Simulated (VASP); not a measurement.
Input:

```yaml
crystal:
  lattice:
    - [1.83175, -3.17268, 0.00000]
    - [1.83175, 3.17268, 0.00000]
    - [0.00000, 0.00000, 6.45482]
  atoms:
    - { symbol: Sn, position: [0.00000, 0.00000, 0.00000] }
    - { symbol: S, position: [0.33333, 0.66667, 0.22961] }
    - { symbol: S, position: [0.66667, 0.33333, 0.77039] }
```

Level of theory: revTPSS meta-GGA, VASP's PBE PAW potentials (set 64) (plane waves; VASP 6.6.1). Settings: 520 eV cut-off, 8×8×4 Γ-centred mesh, tetrahedra with Blöchl corrections, potentials Sn_d S.

The path is coarsely sampled, so an indirect gap can come out somewhat too large. Without a dispersion term in the relaxation, distances and binding between the weakly bound layers, chains or molecules are unreliable, and so is what depends on them. Unless said otherwise, spin-orbit coupling is left out, though it shifts the bands of the heavy elements here.

Problem. Tabulate the total density of states (states/eV per cell) against energy (eV; zero at the valence-band maximum or, without a gap, the Fermi level).

Solution. 
```tsv
E (eV)	DOS (states/eV)
-9.88	0.00
-9.53	0.00
-9.17	0.00
-8.70	0.00
-8.35	0.00
-7.99	0.00
-7.64	0.00
-7.16	0.00
-6.81	0.94
-6.46	1.16
-6.10	0.85
-5.63	0.69
-5.27	1.09
-4.92	0.32
-4.57	0.00
-4.21	1.56
-3.74	1.11
-3.38	1.20
-3.03	1.27
-2.67	2.20
-2.20	3.05
-1.85	1.87
-1.49	1.22
-1.14	1.28
-0.67	5.61
-0.31	5.59
0.04	0.13
0.40	0.00
0.75	0.00
1.22	0.00
1.58	0.00
1.93	0.70
2.29	1.17
2.76	2.78
3.12	1.17
3.47	0.00
3.82	0.00
4.30	0.13
4.65	0.25
5.01	1.27
```
Within 2 eV below the valence-band maximum the largest weight inside VASP's projection spheres is S p.

The compound is SnS2 in the 1T layered structure. It was relaxed first, which changed the volume by +10 %.
